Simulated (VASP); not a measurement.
Computed with HSE06 screened hybrid, VASP's PBE PAW potentials (set 64) (plane waves; VASP 6.6.1).

VASP input:

**INCAR**
```
SYSTEM = C31OSi32
PREC = Normal
ENCUT = 400
EDIFF = 1E-5
NELM = 50
ALGO = Normal
LREAL = Auto
LASPH = .TRUE.
ISMEAR = 0
SIGMA = 0.05
GGA = PE
LWAVE = .FALSE.
LCHARG = .FALSE.
NELMIN = 4
ISYM = 0
NELECT = 259.0
ISPIN = 2
NUPDOWN = 1
MAGMOM = 64*0.0156
LORBIT = 10
HFSCREEN = 0.2
AEXX = 0.25
LHFCALC = .TRUE.
PRECFOCK = Fast
ISIF = 0
```

KPOINTS:
```
Automatic
0
Gamma
1 1 1
0 0 0
```

POSCAR:
```
C31OSi32
1.0
  8.7583314355   0.0000000000   0.0000000000
  0.0000000000   8.7583314355   0.0000000000
  0.0000000000   0.0000000000   8.7583314355
Si C O
32 31 1
Direct
  0.4982717704   0.0004862737   0.9994340770
  0.7504886830   0.2492949971   0.9990273285
  0.7507689392   0.9998018533   0.2499944135
  0.9993236826   0.0007093827   0.9997886134
  0.2502377883   0.2487343731   0.9995514021
  0.4989324970   0.5011121788   0.9991152158
  0.7511836429   0.7495592684   0.9995769067
  0.2501000382   0.0005719441   0.2496567418
  0.4896266578   0.2397053770   0.2405373040
  0.7593855127   0.5096981312   0.2413669048
  0.4989110724   0.0000286838   0.5001539987
  0.7598015718   0.2402422691   0.5088894582
  0.7511740857   0.0006449606   0.7505513579
  0.9990472906   0.5014469366   0.9995685501
  0.2501431573   0.7495534145   0.9998226617
  0.9999592590   0.2491532934   0.2500096838
  0.2493993726   0.5010496893   0.2499916118
  0.4987625205   0.7503909814   0.2501064693
  0.9992504782   0.0003946476   0.5004866312
  0.2492918825   0.2490789206   0.5000873400
  0.4889640642   0.5107668115   0.5099226946
  0.7506046374   0.7503037493   0.5000423197
  0.2502693064   0.0006339679   0.7503011263
  0.4988796042   0.2492105798   0.7511086585
  0.7506344235   0.5007644893   0.7510120554
  0.9992654319   0.7496342176   0.2495910279
  0.0000533495   0.5010880483   0.5000415763
  0.2501156726   0.7497857418   0.5005791379
  0.9992582462   0.2485420592   0.7505982328
  0.2500807288   0.5015198298   0.7507423003
  0.4983273109   0.7495682566   0.7506510346
  0.9991964805   0.7495578244   0.7503219343
  0.6257342243   0.1253902423   0.1255190021
  0.8740473141   0.3741715636   0.1257622228
  0.8743657941   0.1254283112   0.3739770310
  0.1247216125   0.1252425419   0.1250239905
  0.3753249649   0.3760992150   0.1256504755
  0.6238643385   0.6245812619   0.1258858111
  0.8748000915   0.8751242253   0.1249660703
  0.3751696641   0.1255824863   0.3761829881
  0.8742218118   0.6246104721   0.3760705351
  0.6239703400   0.1258666814   0.6243635081
  0.8743723283   0.3759147904   0.6243839400
  0.8746621268   0.1251806417   0.8753446545
  0.1245871537   0.6250093537   0.1250032550
  0.3746605811   0.8750709059   0.1250868365
  0.1247190378   0.3751412656   0.3750255277
  0.3750038403   0.6247748704   0.3739949458
  0.6247040466   0.8751578552   0.3750582127
  0.1246405509   0.1249946058   0.6251039861
  0.3750059703   0.3740394567   0.6245693076
  0.6256838844   0.6245261661   0.6245182428
  0.8746159124   0.8750013136   0.6251091588
  0.3747234431   0.1251553186   0.8748339115
  0.6246314128   0.3751568088   0.8750858072
  0.8746040505   0.6249560924   0.8747628261
  0.1247282003   0.8750370562   0.3750571055
  0.1247246815   0.6251303934   0.6251360700
  0.3748751548   0.8751544147   0.6250811784
  0.1245593905   0.3750156551   0.8751148180
  0.3747273245   0.6250769666   0.8753966262
  0.6247814088   0.8750645380   0.8750416137
  0.1246937474   0.8751354644   0.8750303970
  0.6259374384   0.3748139139   0.3746771754
```

POTCAR, in this order: Si C O (PBE.64 set). Program: vasp_gam. Read from the step before: WAVECAR.

The resulting files:

**OUTCAR**
```
 ion  position               nearest neighbor table
   1  0.498  0.000  0.999-  54 1.89  46 1.89  62 1.90  33 1.91   9 2.98   5 3.07  24 3.08  23 3.08
                             8 3.09  15 3.09  31 3.09  18 3.10   2 3.10  13 3.11   3 3.12   7 3.12
   2  0.750  0.249  0.999-  44 1.88  33 1.90  34 1.90  55 1.90  13 3.08  29 3.08   4 3.08  25 3.09
                            24 3.09  16 3.10   3 3.10  14 3.10   1 3.10   9 3.11  10 3.12   6 3.12
   3  0.751  1.000  0.250-  35 1.89  39 1.89  33 1.90  49 1.90  16 3.09  26 3.09   4 3.09  19 3.09
                            22 3.09  12 3.10   2 3.10   7 3.10  18 3.11   9 3.11  11 3.11   1 3.12
   4  0.999  0.001  1.000-  44 1.89  36 1.90  39 1.90  63 1.90  29 3.08  13 3.08   2 3.08  16 3.09
                             3 3.09   5 3.09   7 3.09  23 3.10  32 3.10   8 3.10  26 3.10  15 3.11
   5  0.250  0.249  1.000-  54 1.89  36 1.89  60 1.90  37 1.91   9 2.98   1 3.07  24 3.08  23 3.08
                             8 3.09   4 3.09  29 3.10  16 3.10   6 3.10  30 3.11  17 3.11  14 3.12
   6  0.499  0.501  0.999-  61 1.88  37 1.90  38 1.90  55 1.90  31 3.08  30 3.08  15 3.08  25 3.10
                            24 3.10  18 3.10  17 3.10   7 3.10   5 3.10  10 3.12   2 3.12   9 3.12
   7  0.751  0.750  1.000-  56 1.89  39 1.89  62 1.90  38 1.91  10 2.98  14 3.07  32 3.08  25 3.08
                            26 3.08   4 3.09  13 3.10   3 3.10   6 3.10  31 3.11  18 3.11   1 3.12
   8  0.250  0.001  0.250-  46 1.89  36 1.89  57 1.90  40 1.90   9 2.97   5 3.09   1 3.09  16 3.09
                            18 3.09  20 3.09  11 3.09   4 3.10  15 3.10  19 3.11  28 3.11  26 3.11
   9  0.490  0.240  0.241-  40 1.85  33 1.85  37 1.86  64 2.05   8 2.97   1 2.98   5 2.98  11 3.10
                            20 3.10   3 3.11  17 3.11   2 3.11   6 3.12
  10  0.759  0.510  0.241-  41 1.85  34 1.86  38 1.86  64 2.03  26 2.97  14 2.98   7 2.98  22 3.10
                            27 3.10  16 3.11  18 3.11   6 3.12   2 3.12
  11  0.499  0.000  0.500-  40 1.89  59 1.89  42 1.90  49 1.90  20 3.09  23 3.09  28 3.09   8 3.09
                            18 3.09   9 3.10  24 3.10  31 3.10  22 3.11  12 3.11   3 3.11  13 3.11
  12  0.760  0.240  0.509-  35 1.85  42 1.86  43 1.86  64 2.04  19 2.97  29 2.98  13 2.98  16 3.09
                             3 3.10  27 3.11  11 3.11  25 3.12  24 3.12
  13  0.751  0.001  0.751-  44 1.89  53 1.89  62 1.90  42 1.91  12 2.98  29 3.07   2 3.08   4 3.08
                            19 3.09  32 3.09   7 3.10  22 3.10  24 3.10   1 3.11  11 3.11  31 3.12
  14  0.999  0.501  1.000-  56 1.88  45 1.89  60 1.90  34 1.91  10 2.98   7 3.07  25 3.08  32 3.08
                            26 3.09  15 3.09  30 3.10   2 3.10  17 3.10  29 3.11  16 3.11   5 3.12
  15  0.250  0.750  1.000-  61 1.89  45 1.90  46 1.90  63 1.90  30 3.08   6 3.08  31 3.08  17 3.09
                            18 3.09   1 3.09  14 3.09  32 3.10  23 3.10  26 3.10   8 3.10   4 3.11
  16  1.000  0.249  0.250-  35 1.89  36 1.89  34 1.90  47 1.90   3 3.09   4 3.09   8 3.09  19 3.09
                            20 3.09  12 3.09   2 3.10   5 3.10  17 3.10  10 3.11  27 3.11  14 3.11
  17  0.249  0.501  0.250-  48 1.89  45 1.89  37 1.90  47 1.90  15 3.09  18 3.09  26 3.09  28 3.09
                            27 3.09  21 3.10   6 3.10  14 3.10  16 3.10  20 3.11   9 3.11   5 3.11
  18  0.499  0.750  0.250-  48 1.89  46 1.89  38 1.90  49 1.90  17 3.09   8 3.09  15 3.09  28 3.09
                            11 3.09  21 3.10   6 3.10   1 3.10   3 3.11  22 3.11  10 3.11   7 3.11
  19  0.999  0.000  0.500-  50 1.89  53 1.89  57 1.90  35 1.90  12 2.97  13 3.09  29 3.09  20 3.09
                            22 3.09   3 3.09  16 3.09  32 3.10  23 3.10  28 3.11  26 3.11   8 3.11
  20  0.249  0.249  0.500-  40 1.89  50 1.89  51 1.90  47 1.90  23 3.09  11 3.09  19 3.09   8 3.09
                            16 3.09   9 3.10  29 3.10  24 3.10  27 3.10  21 3.11  17 3.11  30 3.12
  21  0.489  0.511  0.510-  48 1.85  52 1.85  51 1.85  64 2.06  28 2.96  31 2.97  30 2.97  18 3.10
                            17 3.10  22 3.11  20 3.11  24 3.12  25 3.12
  22  0.751  0.750  0.500-  41 1.89  53 1.89  52 1.90  49 1.90  27 3.09  19 3.09  32 3.09  26 3.09
                             3 3.09  10 3.10  25 3.10  13 3.10  11 3.11  18 3.11  21 3.11  31 3.11
  23  0.250  0.001  0.750-  54 1.89  50 1.90  59 1.90  63 1.90   1 3.08  24 3.08   5 3.08  20 3.09
                            11 3.09  29 3.09  31 3.09   4 3.10  28 3.10  15 3.10  19 3.10  32 3.11
  24  0.499  0.249  0.751-  54 1.88  42 1.90  51 1.90  55 1.90   1 3.08   5 3.08  23 3.08   2 3.09
                             6 3.10  11 3.10  20 3.10  13 3.10  30 3.10  25 3.12  21 3.12  12 3.12
  25  0.751  0.501  0.751-  56 1.88  52 1.90  43 1.90  55 1.90  14 3.08  32 3.08   7 3.08   2 3.09
                             6 3.10  27 3.10  22 3.10  29 3.10  31 3.10  12 3.12  24 3.12  21 3.12
  26  0.999  0.750  0.250-  45 1.89  39 1.89  57 1.90  41 1.90  10 2.97   7 3.08  14 3.09   3 3.09
                            17 3.09  27 3.09  22 3.09  15 3.10   4 3.10  19 3.11   8 3.11  28 3.11
  27  0.000  0.501  0.500-  41 1.89  58 1.89  43 1.90  47 1.90  22 3.09  32 3.09  28 3.09  26 3.09
                            17 3.09  10 3.10  25 3.10  30 3.10  20 3.10  12 3.11  16 3.11  29 3.12
  28  0.250  0.750  0.501-  58 1.89  59 1.89  57 1.90  48 1.90  21 2.96  31 3.09  30 3.09  27 3.09
                            11 3.09  18 3.09  17 3.09  23 3.10  32 3.10  19 3.11   8 3.11  26 3.11
  29  0.999  0.249  0.751-  44 1.88  50 1.89  60 1.90  43 1.91  12 2.98  13 3.07   4 3.08   2 3.08
                            19 3.09  23 3.09   5 3.10  20 3.10  25 3.10  14 3.11  27 3.12  30 3.12
  30  0.250  0.502  0.751-  61 1.89  58 1.89  60 1.90  51 1.91  21 2.97  31 3.07  15 3.08   6 3.08
                            28 3.09  32 3.09  14 3.10  27 3.10  24 3.10   5 3.11  20 3.12  29 3.12
  31  0.498  0.750  0.751-  61 1.89  59 1.89  62 1.90  52 1.91  21 2.97  30 3.07   6 3.08  15 3.08
                            28 3.09  23 3.09   1 3.09  11 3.10  25 3.10   7 3.11  22 3.11  13 3.12
  32  0.999  0.750  0.750-  56 1.89  58 1.90  53 1.90  63 1.90   7 3.08  25 3.08  14 3.08  27 3.09
                            22 3.09  30 3.09  13 3.09  15 3.10   4 3.10  28 3.10  19 3.10  23 3.11
  33  0.626  0.125  0.126-   9 1.85   3 1.90   2 1.90   1 1.91
  34  0.874  0.374  0.126-  10 1.86  16 1.90   2 1.90  14 1.91
  35  0.874  0.125  0.374-  12 1.85   3 1.89  16 1.89  19 1.90
  36  0.125  0.125  0.125-  16 1.89   5 1.89   8 1.89   4 1.90
  37  0.375  0.376  0.126-   9 1.86   6 1.90  17 1.90   5 1.91
  38  0.624  0.625  0.126-  10 1.86  18 1.90   6 1.90   7 1.91
  39  0.875  0.875  0.125-   3 1.89   7 1.89  26 1.89   4 1.90
  40  0.375  0.126  0.376-   9 1.85  11 1.89  20 1.89   8 1.90
  41  0.874  0.625  0.376-  10 1.85  22 1.89  27 1.89  26 1.90
  42  0.624  0.126  0.624-  12 1.86  11 1.90  24 1.90  13 1.91
...
```

OSZICAR:
```
       N       E                     dE             d eps       ncg     rms          rms(c)
DAV:   1    -0.544936125889E+03   -0.54494E+03   -0.99239E+00   648   0.787E+00    0.148E+01
DAV:   2    -0.544999244917E+03   -0.63119E-01   -0.28021E-01   732   0.120E+00    0.107E+01
DAV:   3    -0.544980271486E+03    0.18973E-01   -0.10978E-02   750   0.297E-01    0.632E+00
DAV:   4    -0.544974204873E+03    0.60666E-02   -0.82398E-03   736   0.192E-01    0.362E+00
DAV:   5    -0.544972236320E+03    0.19686E-02   -0.96903E-04   734   0.786E-02    0.208E+00
DAV:   6    -0.544971576270E+03    0.66005E-03   -0.62479E-04   718   0.625E-02    0.117E+00
DAV:   7    -0.544971386271E+03    0.19000E-03   -0.14801E-04   732   0.278E-02    0.666E-01
DAV:   8    -0.544971316342E+03    0.69930E-04   -0.26010E-05   508   0.176E-02    0.385E-01
DAV:   9    -0.544971299571E+03    0.16770E-04   -0.37108E-05   588   0.137E-02    0.213E-01
DAV:  10    -0.544971294742E+03    0.48294E-05   -0.26628E-06   364   0.574E-03
   1 F= -.54497129E+03 E0= -.54497129E+03  d E =-.184476E-11  mag=     1.0000
```

**OUTCAR**
```
------------------------ aborting loop because EDIFF is reached ----------------------------------------
  volume of cell :      671.84
      direct lattice vectors                 reciprocal lattice vectors
     8.758331436  0.000000000  0.000000000     0.114176999  0.000000000  0.000000000
     0.000000000  8.758331436  0.000000000     0.000000000  0.114176999  0.000000000
     0.000000000  0.000000000  8.758331436     0.000000000  0.000000000  0.114176999
  FREE ENERGIE OF THE ION-ELECTRON SYSTEM (eV)
  ---------------------------------------------------
  free  energy   TOTEN  =      -544.9712947419 eV

  energy  without entropy=     -544.9712947419  energy(sigma->0) =     -544.97129474

  exchange ACFDT corr.  =         0.00000000  see jH, gK, PRB 81, 115126

 total charge

# of ion       s       p       d       tot
------------------------------------------
    1        0.704   0.972   0.000   1.676
    2        0.705   0.979   0.000   1.684
    3        0.705   0.979   0.000   1.684
    4        0.705   0.976   0.000   1.681
    5        0.704   0.972   0.000   1.676
    6        0.705   0.979   0.000   1.684
    7        0.704   0.971   0.000   1.676
    8        0.704   0.972   0.000   1.676
    9        0.721   0.933   0.000   1.654
   10        0.719   0.934   0.000   1.653
   11        0.705   0.978   0.000   1.684
   12        0.720   0.934   0.000   1.654
   13        0.704   0.971   0.000   1.676
   14        0.704   0.972   0.000   1.676
   15        0.705   0.976   0.000   1.681
   16        0.705   0.979   0.000   1.684
   17        0.705   0.978   0.000   1.683
   18        0.705   0.979   0.000   1.684
   19        0.704   0.972   0.000   1.677
   20        0.705   0.978   0.000   1.684
   21        0.722   0.934   0.000   1.656
   22        0.705   0.978   0.000   1.684
   23        0.705   0.976   0.000   1.681
   24        0.705   0.978   0.000   1.683
   25        0.705   0.978   0.000   1.683
   26        0.704   0.972   0.000   1.676
   27        0.705   0.979   0.000   1.684
   28        0.704   0.972   0.000   1.676
   29        0.704   0.972   0.000   1.677
   30        0.704   0.971   0.000   1.676
   31        0.704   0.972   0.000   1.676
   32        0.705   0.976   0.000   1.681
   33        0.840   1.711   0.000   2.552
   34        0.840   1.711   0.000   2.551
   35        0.837   1.724   0.000   2.560
   36        0.839   1.712   0.000   2.551
   37        0.840   1.710   0.000   2.551
   38        0.840   1.711   0.000   2.551
   39        0.839   1.712   0.000   2.551
   40        0.837   1.723   0.000   2.559
   41        0.836   1.723   0.000   2.560
   42        0.840   1.711   0.000   2.551
   43        0.840   1.711   0.000   2.551
   44        0.834   1.725   0.000   2.559
   45        0.839   1.712   0.000   2.551
   46        0.839   1.712   0.000   2.550
   47        0.840   1.706   0.000   2.546
   48        0.837   1.723   0.000   2.560
   49        0.840   1.705   0.000   2.546
   50        0.839   1.712   0.000   2.551
   51        0.841   1.710   0.000   2.551
   52        0.840   1.711   0.000   2.552
   53        0.839   1.712   0.000   2.551
   54        0.834   1.724   0.000   2.559
   55        0.840   1.705   0.000   2.546
   56        0.834   1.724   0.000   2.559
   57        0.850   1.692   0.000   2.541
   58        0.839   1.712   0.000   2.551
   59        0.839   1.712   0.000   2.550
   60        0.850   1.691   0.000   2.541
   61        0.834   1.724   0.000   2.559
   62        0.850   1.691   0.000   2.540
   63        0.842   1.704   0.000   2.546
   64        1.609   3.464   0.000   5.073
--------------------------------------------------
tot         50.250  87.575   0.000 137.825

 magnetization (x)

# of ion       s       p       d       tot
------------------------------------------
    1        0.000   0.003   0.000   0.004
    2        0.000   0.004   0.000   0.004
    3       -0.000   0.004   0.000   0.004
    4       -0.000   0.004   0.000   0.004
    5        0.000   0.004   0.000   0.004
    6        0.000   0.004   0.000   0.004
    7        0.000   0.004   0.000   0.004
    8        0.000   0.004   0.000   0.004
    9        0.000   0.003   0.000   0.003
   10        0.000   0.003   0.000   0.003
   11       -0.000   0.004   0.000   0.004
   12        0.000   0.003   0.000   0.003
   13        0.000   0.004   0.000   0.004
   14        0.000   0.003   0.000   0.003
   15       -0.000   0.004   0.000   0.004
   16       -0.000   0.004   0.000   0.004
   17       -0.000   0.004   0.000   0.004
   18       -0.000   0.004   0.000   0.004
   19        0.000   0.004   0.000   0.004
   20       -0.000   0.004   0.000   0.004
   21        0.000   0.003   0.000   0.003
...
```
(Selected blocks of OUTCAR.)

### OUTCAR
```
 val. band max:        9.1509194618   @ k =   0.0000   0.0000   0.0000

 cond. band min:       9.6660727817   @ k =   0.0000   0.0000   0.0000


 Fermi energy:         9.4275460415

 spin component 1

 k-point     1 :       0.0000    0.0000    0.0000
  band No.  band energies     occupation
      1     -14.8800      1.00000
      2      -9.4925      1.00000
      3      -7.9771      1.00000
      4      -7.9734      1.00000
      5      -7.9250      1.00000
      6      -7.8485      1.00000
      7      -7.8088      1.00000
      8      -7.4805      1.00000
      9      -6.5180      1.00000
     10      -6.4888      1.00000
     11      -6.4865      1.00000
     12      -6.4144      1.00000
     13      -6.4112      1.00000
     14      -6.3632      1.00000
     15      -6.3625      1.00000
     16      -6.3603      1.00000
     17      -6.3389      1.00000
     18      -6.2237      1.00000
     19      -6.2099      1.00000
     20      -5.8869      1.00000
     21      -5.8004      1.00000
     22      -5.7974      1.00000
     23      -5.7752      1.00000
     24      -4.9534      1.00000
     25      -4.3542      1.00000
     26      -4.3018      1.00000
     27      -4.0922      1.00000
     28      -4.0900      1.00000
     29      -4.0467      1.00000
     30      -4.0103      1.00000
     31      -3.9542      1.00000
     32      -3.9277      1.00000
     33      -2.1759      1.00000
     34      -2.0994      1.00000
     35      -2.0945      1.00000
     36      -1.9995      1.00000
     37      -1.3386      1.00000
     38      -1.3322      1.00000
     39      -1.3206      1.00000
     40      -0.5781      1.00000
     41      -0.5681      1.00000
     42      -0.5518      1.00000
     43      -0.3440      1.00000
     44      -0.3432      1.00000
     45      -0.3425      1.00000
     46       0.1715      1.00000
     47       0.3710      1.00000
     48       0.3783      1.00000
     49       0.4239      1.00000
...
```

The cell is charged, with a uniform compensating background. The supercell is sampled at Γ alone, which is coarse: total energies, pressure and levels can be off, energies of defects by several tenths of an eV.

The cell is a supercell with a defect, built from SiC (zinc blende): O_C, charge -1. The unpaired electron isn't bound at the oxygen: no atom carries more than 0.006 μB, so it is spread over the cell in a conduction-band-like state. The "val. band max" of 9.15 eV is this filled level, not the valence band edge of SiC, and the gap above it isn't the band gap of SiC. The cell's shape comes from a PBE relaxation.
